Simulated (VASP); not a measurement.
A run of VASP 6.6.1 is set up as follows.

File INCAR:

```
ALGO = Normal ; EDIFF = 1E-7
EDIFFG = -0.005 ; ENCUT = 600
GGA = CA ; IBRION = 2
ISIF = 3 ; ISMEAR = 0
LASPH = True ; LCHARG = False
LREAL = False ; LWAVE = False
NELM = 100 ; NSW = 100
PREC = Accurate ; SIGMA = 0.01
```

The input KPOINTS:

```
k-points
0
Gamma
  12 12 12
```

The input POSCAR:

```
TiGe
1.0
    0.0000000000      2.8507737966      2.8507737966
    2.8507737966      0.0000000000      2.8507737966
    2.8507737966      2.8507737966      0.0000000000
Ti Ge
1 1
Direct
    0.0000000000      0.0000000000      0.0000000000
    0.2500000000      0.2500000000      0.2500000000
```

Potentials or basis: VASP PAW LDA potentials, release 64 (Ti_sv, Ge_d).

The run is started by

```sh
$ cat potpaw_LDA.64/Ti_sv/POTCAR potpaw_LDA.64/Ge_d/POTCAR > POTCAR
$ mpirun -np 1 vasp_std > vasp.out
```

(1) Estimate the band gap on the k mesh.

## Answers

(1) 0.10 eV, direct.

Caveat: the relaxation stopped at its first step, so nothing moved.

Run time: the LDA cell relaxation behind this (2 atoms in its input) took 37 s (wall time) on one MPI rank of AMD EPYC 9R14 (Zen 4). The host was shared with other jobs, which can slow a run.
